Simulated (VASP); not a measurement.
```xyz
5
Lattice="3.8638 0.0000 0.0000 0.0000 3.8638 0.0000 0.0000 0.0000 3.8638" Properties=species:S:1:pos:R:3 pbc="T T T"
Sr     0.0000     0.0000     0.0000
V      1.9319     1.9319     1.9319
O      1.9319     0.0000     1.9319
O      0.0000     1.9319     1.9319
O      1.9319     1.9319     0.0000
```

All values below come from PBE GGA, VASP's PBE PAW potentials (set 64) (plane waves; VASP). Run with 600 eV cut-off, 12×12×12 Γ-centred mesh, first-order Methfessel-Paxton smearing of 0.10 eV, potentials Sr_sv V_sv O.

Stress in GPa, positive for a compressed cell; the cube axes lie along x, y and z, and the ions stay on their sites.

```
strain          σxx    σyy    σzz
------------  -----  -----  -----
none          -0.25  -0.25  -0.25
εzz = +0.5 %  -0.78  -0.78  -1.81
εzz = -0.5 %   0.31   0.31   1.42
εzz = +1.0 %  -1.32  -1.32  -3.28
εzz = -1.0 %   0.87   0.87   3.18
εzz = +1.5 %  -1.83  -1.83  -4.65
εzz = -1.5 %   1.45   1.45   5.03
εzz = +2.0 %  -2.35  -2.35  -5.96
εzz = -2.0 %   2.04   2.04   6.99
```

Question: Fit C11 and C12 to these rows, and predict the stress for εzz = -3.0 %.

Answer: Least squares on Δσ_i = −C11 ε_i − C12 (ε_j + ε_k) over all components shown gives C11 = 323 GPa and C12 = 110 GPa, and so σxx, σyy, σzz = 3.04, 3.04, 9.45 GPa. The run gave 3.28, 3.28, 11.19 GPa; the difference holds the non-linear terms and numerical noise.

Left out are shears, moved atoms, failed runs and, from the fit, strains over 2.5 %.

The compound is SrVO3 in the cubic perovskite structure. The run is not spin-polarised, so no magnetic state was tried. The electron count is odd and the run is not spin-polarised, which forces a metal.
